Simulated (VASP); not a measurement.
The input files of a VASP run:

### INCAR
```
SYSTEM = Dy
PREC = Accurate
ENCUT = 400
EDIFF = 1E-6
NELM = 100
ALGO = Normal
LREAL = .FALSE.
LASPH = .TRUE.
ISMEAR = 1
SIGMA = 0.1
GGA = PE
LMAXMIX = 6
LWAVE = .FALSE.
LCHARG = .FALSE.
ISIF = 2
IBRION = 2
NSW = 40
EDIFFG = -0.01
```

### POSCAR
```
Dy
1
    1.8309000000    -3.1712120000     0.0000000000
    1.8309000000     3.1712120000     0.0000000000
    0.0000000000     0.0000000000     5.7630000000
Dy
2
Selective dynamics
Direct
  0.3582203472   0.7073211897   0.2500000000 F F F
  0.6666670000   0.3333330000   0.7500000000 F F F
```

### KPOINTS
```
Automatic mesh
0
Gamma
9 9 5
0 0 0
```

POTCAR, in this order: Dy_3 (PBE.64 set). Program: vasp_std.

Output of the run:

standard output:
```
 POSCAR found type information on POSCAR Dy
 POSCAR found :  1 types and       2 ions
 Reading from existing POTCAR
 Reading from existing POTCAR
 LDA part: xc-table for (Slater+PW92), standard interpolation
 POSCAR, INCAR and KPOINTS ok, starting setup
 WAVECAR not read
 entering main loop
       N       E                     dE             d eps       ncg     rms          rms(c)
DAV:   1     0.414729013073E+02    0.41473E+02   -0.77932E+03  3222   0.102E+03
DAV:   2    -0.616834406295E+01   -0.47641E+02   -0.46637E+02  3258   0.271E+02
DAV:   3    -0.892422145315E+01   -0.27559E+01   -0.25611E+01  4422   0.358E+01
DAV:   4    -0.902821068367E+01   -0.10399E+00   -0.10283E+00  4279   0.779E+00
DAV:   5    -0.903215048937E+01   -0.39398E-02   -0.39253E-02  4689   0.975E-01    0.230E+01
DAV:   6    -0.902904658891E+01    0.31039E-02   -0.25884E-02  4944   0.147E+00    0.137E+01
DAV:   7    -0.903562460285E+01   -0.65780E-02   -0.47656E-02  4817   0.201E+00    0.232E-01
DAV:   8    -0.903529102947E+01    0.33357E-03   -0.26812E-03  4113   0.434E-01    0.593E-02
DAV:   9    -0.903530872273E+01   -0.17693E-04   -0.22207E-04  4051   0.136E-01    0.326E-02
DAV:  10    -0.903530199680E+01    0.67259E-05   -0.36512E-05  4251   0.480E-02    0.399E-02
DAV:  11    -0.903530300706E+01   -0.10103E-05   -0.43550E-06  3858   0.172E-02    0.108E-03
DAV:  12    -0.903530323463E+01   -0.22756E-06   -0.29800E-07  2429   0.580E-03
   1 F= -.90353032E+01 E0= -.90350561E+01  d E =-.903530E+01
 curvature:   0.00 expect dE= 0.000E+00 dE for cont linesearch  0.000E+00
 trial: gam= 0.00000 g(F)=  0.000E+00 g(S)=  0.000E+00 ort = 0.000E+00 (trialstep = 0.100E+01)
 search vector abs. value=  0.100E-09
 reached required accuracy - stopping structural energy minimisation
```

### OUTCAR
```
------------------------ aborting loop because EDIFF is reached ----------------------------------------
  FORCE on cell =-STRESS in cart. coord.  units (eV):
  Direction    XX          YY          ZZ          XY          YZ          ZX
  --------------------------------------------------------------------------------------
  Total       -0.6516810     -0.7851500     -0.9104348      0.1550628      0.0000000      0.0000000
  in kB      -15.6018879    -18.7972673    -21.7967084      3.7123563      0.0000000      0.0000000
  external PRESSURE =     -18.7319545 kB  Pullay stress =       0.0000000 kB
  volume of cell :       66.92
      direct lattice vectors                 reciprocal lattice vectors
     1.830900000 -3.171212000  0.000000000     0.273089737 -0.157668425  0.000000000
     1.830900000  3.171212000  0.000000000     0.273089737  0.157668425  0.000000000
     0.000000000  0.000000000  5.763000000     0.000000000  0.000000000  0.173520736
 POSITION                                       TOTAL-FORCE (eV/Angst)
 -----------------------------------------------------------------------------------
      1.95090      1.10707      1.44075        -0.169089     -0.076102      0.000000
      1.83090     -1.05707      4.32225         0.169089      0.076102      0.000000
 -----------------------------------------------------------------------------------
    total drift:                                0.000001     -0.000001      0.000000
  FREE ENERGIE OF THE ION-ELECTRON SYSTEM (eV)
  ---------------------------------------------------
  free  energy   TOTEN  =        -9.0353032346 eV

  energy  without entropy=       -9.0345618524  energy(sigma->0) =       -9.03505611

 reached required accuracy - stopping structural energy minimisation
```
(Selected blocks of OUTCAR.)

Q: The run ends quietly. Is anything wrong with it?

A: The cause: selective dynamics freezes every atom. The run ends without an error. Against the sound run, the energy per atom (σ→0) increases by 0.006 eV/atom; the pressure rises by 0.03 GPa; the largest force rises by 0.180 eV/Å. To mend it, correct POSCAR.
File POSCAR:
```
Dy
1
    1.8309000000    -3.1712120000     0.0000000000
    1.8309000000     3.1712120000     0.0000000000
    0.0000000000     0.0000000000     5.7630000000
Dy
2
Direct
  0.3582203472   0.7073211897   0.2500000000
  0.6666670000   0.3333330000   0.7500000000
```
The mended run (PBE GGA, plane waves, VASP's PBE PAW potentials (set 64)) converges, and its OSZICAR ends with
```
   5 F= -.90473979E+01 E0= -.90478095E+01  d E =-.120947E-01
```

The compound is Dy in the hcp structure. The cell was not relaxed at this level, atoms are displaced from their ideal sites. The 4f electrons are frozen in the core of the lanthanide potential, so 4f levels, which can set the real gap, and their magnetism are missing.
